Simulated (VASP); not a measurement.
Input:

```
MoP
1.0
    3.23476     0.00000     0.00000
   -1.61738     2.80138     0.00000
    0.00000     0.00000     3.18228
Mo P
1 1
Cartesian
  0.00000   0.00000   0.00000
  0.00000   1.86759   1.59114
```

Calculation: PBE GGA, VASP's PBE PAW potentials (set 64) (plane waves; VASP). Run with 400 eV cut-off, 10×10×9 Γ-centred mesh, first-order Methfessel-Paxton smearing of 0.10 eV, potentials Mo_sv P.

Give the stress tensor in GPa (positive for a compressed cell).

```
1.08  0.00  0.00
0.00  1.08  0.00
0.00  0.00  1.83
```
The pressure is its mean diagonal, 1.33 GPa.

The structure comes from a computed database's MoP entry (P-6m2); how it stands against other phases isn't given here. The cell was not relaxed at this level. The electron count is odd and the run is not spin-polarised, which forces a metal.
